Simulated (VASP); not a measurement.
# CaCl$_{2}$ (space group P4_2/mnm): computed properties

Computed with r2SCAN meta-GGA, VASP's PBE PAW potentials (set 64) (plane waves; VASP).

```json
{
  "space_group": "P4_2/mnm (136)",
  "cell": "a = 6.4006 Å, b = 6.4006 Å, c = 4.1801 Å, α = 90.00°, β = 90.00°, γ = 90.00°",
  "volume_per_atom": "28.54 Å³/atom",
  "band gap (over mesh and band path)": "5.95 eV",
  "smallest direct gap (over mesh and band path)": "5.95 eV",
  "band_edge_character": "direct, Γ to Γ",
  "density": "2.15 g/cm³"
}
```

```
CELL_PARAMETERS angstrom
      6.40060     0.00000     0.00000
      0.00000     6.40060     0.00000
      0.00000     0.00000     4.18006
ATOMIC_POSITIONS crystal
  Ca 0.50000 0.50000 0.50000
  Ca 0.00000 0.00000 0.00000
  Cl 0.69691 0.69691 0.00000
  Cl 0.30309 0.30309 0.00000
  Cl 0.80309 0.19691 0.50000
  Cl 0.19691 0.80309 0.50000
```

The structure comes from a computed database's CaCl2 entry (P4_2/mnm); how it stands against other phases isn't given here. It was relaxed first. Symmetry was kept, so distortions that lower it aren't found.
